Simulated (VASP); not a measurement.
Calculation: PBE GGA, VASP's PBE PAW potentials (set 64) (plane waves; VASP).

VASP input:

**POSCAR**
```
MgSe
1
    0.0000000000     2.7931104821     2.7931104821
    2.7931104821     0.0000000000     2.7931104821
    2.7931104821     2.7931104821     0.0000000000
Mg Se
1 1
Direct
  0.0000000000   0.0000000000   0.0000000000
  0.5000000000   0.5000000000   0.5000000000
```

### KPOINTS
```
Automatic mesh
0
Gamma
 8 8 8
```

### INCAR
```
! general
SYSTEM  = MgSe
PREC    = Accurate
ENCUT   = 480   ! plane-wave cut-off (eV)
LREAL   = .FALSE.   ! projection in real space or not
LASPH   = .TRUE.   ! aspherical one-centre terms

! electronic loop
EDIFF   = 1E-7
NELM    = 100   ! most electronic steps
ALGO    = Normal   ! blocked Davidson
LMAXMIX = 4

! smearing
ISMEAR  = 0
SIGMA   = 0.05

! functional
GGA     = PE

! ions
IBRION  = 2
NSW     = 30
ISIF    = 2   ! forces and stress, cell fixed
EDIFFG  = -0.01   ! ionic stop

! output
LWAVE   = .FALSE.
LCHARG  = .FALSE.
```

POTCAR, in this order: Mg Se (PBE.64 set). Program: vasp_std.

The run wrote:

OSZICAR:
```
       N       E                     dE             d eps       ncg     rms          rms(c)
DAV:   1     0.228340101957E+02    0.22834E+02   -0.32711E+03   464   0.733E+02
DAV:   2    -0.677688997510E+01   -0.29611E+02   -0.28780E+02   632   0.971E+01
DAV:   3    -0.780390160846E+01   -0.10270E+01   -0.10270E+01   600   0.243E+01
DAV:   4    -0.780734107896E+01   -0.34395E-02   -0.34395E-02   640   0.148E+00
DAV:   5    -0.780734485158E+01   -0.37726E-05   -0.37726E-05   648   0.480E-02    0.288E+00
DAV:   6    -0.752210905159E+01    0.28524E+00   -0.62752E-01   504   0.361E+00    0.180E+00
DAV:   7    -0.747633229216E+01    0.45777E-01   -0.24170E-01   592   0.240E+00    0.916E-01
DAV:   8    -0.747536624244E+01    0.96605E-03   -0.10653E-02   512   0.745E-01    0.212E-01
DAV:   9    -0.747531581206E+01    0.50430E-04   -0.16010E-04   616   0.906E-02    0.131E-01
DAV:  10    -0.747533498906E+01   -0.19177E-04   -0.21727E-04   560   0.798E-02    0.277E-02
DAV:  11    -0.747532900964E+01    0.59794E-05   -0.26308E-05   544   0.251E-02    0.107E-02
DAV:  12    -0.747532909911E+01   -0.89467E-07   -0.21165E-06   584   0.863E-03    0.167E-03
DAV:  13    -0.747532905803E+01    0.41081E-07   -0.17742E-08   344   0.117E-03
   1 F= -.74753291E+01 E0= -.74753291E+01  d E =-.747533E+01
```

OUTCAR:
```
------------------------ aborting loop because EDIFF is reached ----------------------------------------
  FORCE on cell =-STRESS in cart. coord.  units (eV):
  Direction    XX          YY          ZZ          XY          YZ          ZX
  --------------------------------------------------------------------------------------
  Total       -0.6710168     -0.6710168     -0.6710168      0.0000000     -0.0000000      0.0000000
  in kB      -24.6688917    -24.6688917    -24.6688917      0.0000000     -0.0000000      0.0000000
  external PRESSURE =     -24.6688917 kB  Pullay stress =       0.0000000 kB
  volume of cell :       43.58
      direct lattice vectors                 reciprocal lattice vectors
     0.000000000  2.793110482  2.793110482    -0.179011895  0.179011895  0.179011895
     2.793110482  0.000000000  2.793110482     0.179011895 -0.179011895  0.179011895
     2.793110482  2.793110482  0.000000000     0.179011895  0.179011895 -0.179011895
 POSITION                                       TOTAL-FORCE (eV/Angst)
 -----------------------------------------------------------------------------------
      0.00000      0.00000      0.00000        -0.000000     -0.000000      0.000000
      2.79311      2.79311      2.79311         0.000000      0.000000     -0.000000
 -----------------------------------------------------------------------------------
    total drift:                                0.000000      0.000000      0.000000
  FREE ENERGIE OF THE ION-ELECTRON SYSTEM (eV)
  ---------------------------------------------------
  free  energy   TOTEN  =        -7.4753290580 eV

  energy  without entropy=       -7.4753290580  energy(sigma->0) =       -7.47532906

 reached required accuracy - stopping structural energy minimisation
```
(Selected blocks of OUTCAR.)

The compound is MgSe in the rock salt structure. This cell was strained or had an atom moved on purpose.
